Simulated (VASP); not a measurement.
# Mn5Ge3 with r2SCAN + rVV10: from relaxation to properties, part 4 of 11

How well does r2SCAN + rVV10 reproduce what experiment finds for Mn5Ge3? The cell is relaxed first, and properties follow on it. The start is a computed cell from the Materials Project.

VASP 6.6.1; r2SCAN with rVV10, spin-polarised from a ferromagnetic start; plane waves and PAW (Mn_pv, Ge_d).

Still holding for the runs below: The magnetic state follows from one typed start and may not be the lowest. The k-mesh is coarse for a metal.

So far, moment of the cell, from the last line of the log (μB): step 2 (full relaxation (r2SCAN + rVV10)) 30.4.

## 4. Density, ELF and potential (r2SCAN + rVV10)

The relaxed cell gets a fresh self-consistent run, on a basis set for its own volume, to fix the density and to check the remaining stress.

The input, INCAR:

```
SYSTEM = Mn5Ge3
PREC = Accurate
ENCUT = 410
EDIFF = 1E-06
NELM = 100
ISMEAR = 1
SIGMA = 0.2
LREAL = .FALSE.
ALGO = Normal
METAGGA = R2SCAN
LUSE_VDW = .TRUE.
IVDW_NL = 2
BPARAM = 11.95
CPARAM = 0.0093
LASPH = .TRUE.
NBANDS = 164
ISPIN = 2
MAGMOM = 4 4 4 4 4 4 4 4 4 4 0 0 0 0 0 0
LMAXMIX = 4
LORBIT = 11
LWAVE = .FALSE.
LCHARG = .TRUE.
NCORE = 2
ISIF = 2
LELF = .TRUE.
LVHAR = .TRUE.
```

The input, POSCAR:

```
Mn5Ge3
1.0
    7.1499861161      0.0000000000      0.0000000000
   -3.5749930580      6.1920696132      0.0000000000
    0.0000000000      0.0000000000      4.9646841943
Mn Ge
10 6
Direct
    0.2417158523      0.2417158523      0.7500000000
    0.0000000000      0.7582841377      0.7500000000
    0.7582841377      0.0000000000      0.7500000000
    0.2417158523      0.0000000000      0.2500000000
    0.3333333300      0.6666666700      0.0000000000
    0.7582841377      0.7582841377      0.2500000000
    0.6666666700      0.3333333300      0.0000000000
    0.0000000000      0.2417158523      0.2500000000
    0.3333333300      0.6666666700      0.5000000000
    0.6666666700      0.3333333300      0.5000000000
    0.6052136871      0.0000000000      0.2500000000
    0.6052136871      0.6052136871      0.7500000000
    0.0000000000      0.6052136871      0.2500000000
    0.0000000000      0.3947863129      0.7500000000
    0.3947863129      0.3947863129      0.2500000000
    0.3947863129      0.0000000000      0.7500000000
```

The input, KPOINTS:

```
Automatic mesh
0
Gamma
3 3 4
0 0 0
```

Potentials, in the order of the species: Mn_pv and Ge_d (PBE family, release 64).

Started as:

```bash
$ mpirun -np 8 vasp_std
```

The program printed:

```text
[banner, memory and clock lines left out]
running    8 mpi-ranks, on    1 nodes
 distrk:  each k-point on    8 cores,    1 groups
 distr:  one band on    2 cores,    4 groups

 POSCAR found type information on POSCAR MnGe
 POSCAR found :  2 types and      16 ions
 [... a notice as in an earlier step ...]

 [... a notice as in an earlier step ...]

 LDA part: xc-table for (None), standard interpolation
 POSCAR, INCAR and KPOINTS ok, starting setup
 FFT: planning ... GRIDC
 FFT: planning ... GRID_SOFT
 FFT: planning ... GRID
 WAVECAR not read
 entering main loop
       N       E                     dE             d eps       ncg     rms          rms(c)
Total rVV10 correction in eV:      5.5447490   219.4640394
[... 1 cycle as in an earlier step ...]
DAV:   2     0.299443575158E+03   -0.24383E+04   -0.22652E+04  5904   0.749E+02
DAV:   3    -0.221768825363E+03   -0.52121E+03   -0.47190E+03  5916   0.238E+02
DAV:   4    -0.266025478504E+03   -0.44257E+02   -0.43143E+02  6344   0.758E+01
DAV:   5    -0.267267476281E+03   -0.12420E+01   -0.12398E+01  6340   0.150E+01    0.443E+01
Total rVV10 correction in eV:      5.3007087   219.4640403
[... 1 cycle as in an earlier step ...]
Total rVV10 correction in eV:      5.3509627   219.4640385
DAV:   7    -0.234503092217E+03   -0.17342E+01   -0.30450E+01  6328   0.357E+01    0.333E+01
Total rVV10 correction in eV:      5.3630631   219.4640373
DAV:   8    -0.228371890555E+03    0.61312E+01   -0.11075E+01  6268   0.211E+01    0.117E+01
Total rVV10 correction in eV:      5.3481410   219.4640392
DAV:   9    -0.229129238779E+03   -0.75735E+00   -0.20578E+00  6200   0.530E+00    0.608E+00
Total rVV10 correction in eV:      5.3259650   219.4640389
[... 1 cycle as in an earlier step ...]
Total rVV10 correction in eV:      5.3244443   219.4640388
DAV:  11    -0.229192654853E+03   -0.10493E+00   -0.10291E-01  6184   0.126E+00    0.158E+00
Total rVV10 correction in eV:      5.3235688   219.4640389
DAV:  12    -0.229210443246E+03   -0.17788E-01   -0.20984E-02  6388   0.798E-01    0.528E-01
Total rVV10 correction in eV:      5.3233570   219.4640389
DAV:  13    -0.229213627601E+03   -0.31844E-02   -0.86982E-03  6200   0.273E-01    0.280E-01
Total rVV10 correction in eV:      5.3231903   219.4640389
DAV:  14    -0.229213796762E+03   -0.16916E-03   -0.15051E-03  6404   0.146E-01    0.116E-01
Total rVV10 correction in eV:      5.3237086   219.4640389
DAV:  15    -0.229213832022E+03   -0.35260E-04   -0.32115E-04  6600   0.803E-02    0.570E-02
Total rVV10 correction in eV:      5.3239400   219.4640389
DAV:  16    -0.229213923542E+03   -0.91519E-04   -0.13773E-04  6164   0.390E-02    0.330E-02
Total rVV10 correction in eV:      5.3239504   219.4640389
DAV:  17    -0.229213936938E+03   -0.13396E-04   -0.79949E-06  5428   0.135E-02    0.149E-02
Total rVV10 correction in eV:      5.3239484   219.4640389
DAV:  18    -0.229213932381E+03    0.45571E-05   -0.31960E-06  5176   0.588E-03    0.733E-03
Total rVV10 correction in eV:      5.3239694   219.4640389
DAV:  19    -0.229213923204E+03    0.91766E-05   -0.60268E-07  3720   0.427E-03    0.184E-03
Total rVV10 correction in eV:      5.3239723   219.4640389
DAV:  20    -0.229213920782E+03    0.24220E-05   -0.24071E-07  3120   0.159E-03    0.918E-04
Total rVV10 correction in eV:      5.3239719   219.4640389
DAV:  21    -0.229213921409E+03   -0.62691E-06   -0.43864E-08  3108   0.791E-04
Total rVV10 correction in eV:      5.3239722   219.4640389
Total rVV10 correction in eV:      5.3239719   219.4640389
   1 F= -.22921392E+03 E0= -.22921069E+03  d E =-.970315E-02  mag=    30.4314
```

Wall time 2.2 min (8 MPI ranks of Intel Xeon 6975P-C (Granite Rapids), shared host); peak memory 1.9 GiB.

From OUTCAR (step 4):

```text
 Found      9 irreducible k-points:

   NELECT =     214.0000    total number of electrons

 E-fermi :   8.9977

  Total       -0.1221709     -0.1221709     -0.0177369     -0.0000000      0.0000000      0.0000000
  in kB       -0.8905241     -0.8905241     -0.1292872     -0.0000000      0.0000000      0.0000000
  external PRESSURE =      -0.6367785 kB  Pullay stress =       0.0000000 kB

 POSITION                                       TOTAL-FORCE (eV/Angst)
 -----------------------------------------------------------------------------------
      0.86413      1.49672      3.72351         0.000184      0.000319     -0.000000
     -2.71086      4.69535      3.72351         0.000184     -0.000319     -0.000000
      5.42172      0.00000      3.72351        -0.000368     -0.000000      0.000000
      1.72826      0.00000      1.24117         0.000368     -0.000000     -0.000000
     -0.00000      4.12805      0.00000         0.000000     -0.000000     -0.000000
      2.71086      4.69535      1.24117        -0.000184     -0.000319      0.000000
      3.57499      2.06402      0.00000         0.000000     -0.000000     -0.000000
     -0.86413      1.49672      1.24117        -0.000184      0.000319      0.000000
     -0.00000      4.12805      2.48234         0.000000     -0.000000     -0.000000
      3.57499      2.06402      2.48234         0.000000     -0.000000     -0.000000
      4.32727      0.00000      1.24117         0.000504     -0.000000      0.000000
      2.16363      3.74753      3.72351         0.000252      0.000437      0.000000
     -2.16363      3.74753      1.24117        -0.000252      0.000437      0.000000
     -1.41136      2.44454      3.72351         0.000252     -0.000437     -0.000000
      1.41136      2.44454      1.24117        -0.000252     -0.000437     -0.000000
      2.82272      0.00000      3.72351        -0.000504     -0.000000      0.000000
 -----------------------------------------------------------------------------------
    total drift:                                0.000047      0.000081      0.000000

  FREE ENERGIE OF THE ION-ELECTRON SYSTEM (eV)
  ---------------------------------------------------
  free  energy   TOTEN  =      -229.2139214091 eV

  energy  without entropy=     -229.2042182587  energy(sigma->0) =     -229.21068703

[... 24 parts as in an earlier step ...]
```

With spin, VASP writes an ELF for each channel.

Numbers from this step:

- SCF cycles: 21

Valence electrons inside each PAW sphere by angular momentum. Sphere charges, by row:

```csv
atom,s (e),p (e),d (e),tot (e)
Mn1,0.28,6.248,5.043,11.57
Mn2,0.28,6.248,5.043,11.57
Mn3,0.28,6.248,5.043,11.57
Mn4,0.28,6.248,5.043,11.57
Mn5,0.329,6.317,5.186,11.83
Mn6,0.28,6.248,5.043,11.57
Mn7,0.329,6.317,5.186,11.83
Mn8,0.28,6.248,5.043,11.57
Mn9,0.329,6.317,5.186,11.83
Mn10,0.329,6.317,5.186,11.83
Ge11,1.087,1.394,10.09,12.57
Ge12,1.087,1.394,10.09,12.57
Ge13,1.087,1.394,10.09,12.57
Ge14,1.087,1.394,10.09,12.57
Ge15,1.087,1.394,10.09,12.57
Ge16,1.087,1.394,10.09,12.57
```

Spin density in the ab plane at fractional z = 0.250, with atoms of Mn and Ge within 0.2 Å of it.

Ten even steps from '0' (-0.1 e/Å³) to '9' (4.9 e/Å³), each cell a mean:
```
00037510000000000000
00012100000000000000
00000000000000012100
00000000000000276100
00000000000001695100
00000000000002541000
00000000000000100000
00000000000000000000
00000000000000000000
00000000000000000000
00000000000000000000
00000000000000000000
22100000000000000000
85100000000000000004
83000000000000000027
30000000000000000024
00000010000000000000
00002531000000000000
00027940000000000000
```
Columns run along a (7.1 Å), rows up along b (7.1 Å). Atoms in or near the plane, at fractional coordinates: Mn at (0.24, 0.00), Mn at (0.76, 0.76), Mn at (0.00, 0.24), Ge at (0.61, 0.00), Ge at (0.00, 0.61), Ge at (0.39, 0.39).

Electrostatic potential energy in the ab plane at fractional z = 0.250, with atoms of Mn and Ge within 0.2 Å of it. With pseudopotentials it is smooth inside the atoms' cores, unlike the true potential.

Ten even steps from '0' (-55 eV) to '9' (1 eV), each cell a mean:
```
99620148972002799999
99633589973236887799
99877999987788643479
99999999999996301379
76789999999984101589
22489999999973124785
00489999999975468851
01599999999998899720
15899999767899999620
68999985224899999744
99999841004899999988
76789620016999999999
32488520259999999985
01489644699999999952
02699888999999999730
26999888999998899631
79997546999854588755
99973125897310379999
99730025884000389999
```
Columns run along a (7.1 Å; values clipped at the 3rd and 97th percentile), rows up along b (7.1 Å). Atoms in or near the plane, at fractional coordinates: Mn at (0.24, 0.00), Mn at (0.76, 0.76), Mn at (0.00, 0.24), Ge at (0.61, 0.00), Ge at (0.00, 0.61), Ge at (0.39, 0.39).

ELF of up spins in the ab plane at fractional z = 0.250, with atoms of Mn and Ge within 0.2 Å of it. It is the smooth field of the valence electrons, not physical close to the nuclei.

Ten even steps from '_' (0.01) to '@' (0.47), each cell a mean:
```
==--++==..::++==**%%++::--**@@%%++======
==--++++++++--++%%@@%%**%%@@##======--==
++========--==**%%@@@@@@@@**++++++++====
%%%%##**++====++##@@@@%%++====..::++==++
@@@@@@@@%%++==++++****==--++..__--++++%%
####@@@@%%++======++==--==++----++++%%@@
----%%@@%%++==++++**++====++++====%%@@++
--==@@@@**==++**%%%%##**==----==##@@##::
==%%%%##++++##@@@@%%%%##**====**@@@@**--
%%%%**==++%%@@@@**++%%%%##++++##@@@@@@%%
**==----**@@@@==::--%%@@##++++**%%@@%%##
==++==--##@@**----++@@@@**++++++**##**++
++++++==%%@@**==**@@@@##++====++++====++
__::++++%%@@@@@@@@@@##++++++++++==--++--
__==++++@@@@@@%%%%**++++**##%%##====++..
==++==++**++++======++##@@@@@@@@++==++--
==--======++++==--==##@@@@@@@@@@**==++++
========++--==++==**%%##====%%@@##==----
++====++..__--++++####------%%@@##++====
```
Columns run along a (7.1 Å), rows up along b (7.1 Å). Atoms in or near the plane, at fractional coordinates: Mn at (0.24, 0.00), Mn at (0.76, 0.76), Mn at (0.00, 0.24), Ge at (0.61, 0.00), Ge at (0.00, 0.61), Ge at (0.39, 0.39).

In this run the pressure is -0.06 GPa, small enough to go on.

[end of part 4 of 11]

[Lines on the potential files, build, host, timing and source positions are cut from VASP's logs without a mark.]

[Logs are printed without paths, hosts, clocks, repeated set-up lines and the standing remarks that a program may print on its own settings, such as how far it seeks lower states.]

[Hosts, paths, dates, database ids (printed as entryN), source tags and the programs' standing remarks are cut or masked in the printed files.]

[A measured line is paired with the nearest computed mode of its activity, which favours agreement.]

[In band tables of VASP the shares of atoms and orbitals are scaled to a sum of 1 inside the atoms' spheres.]
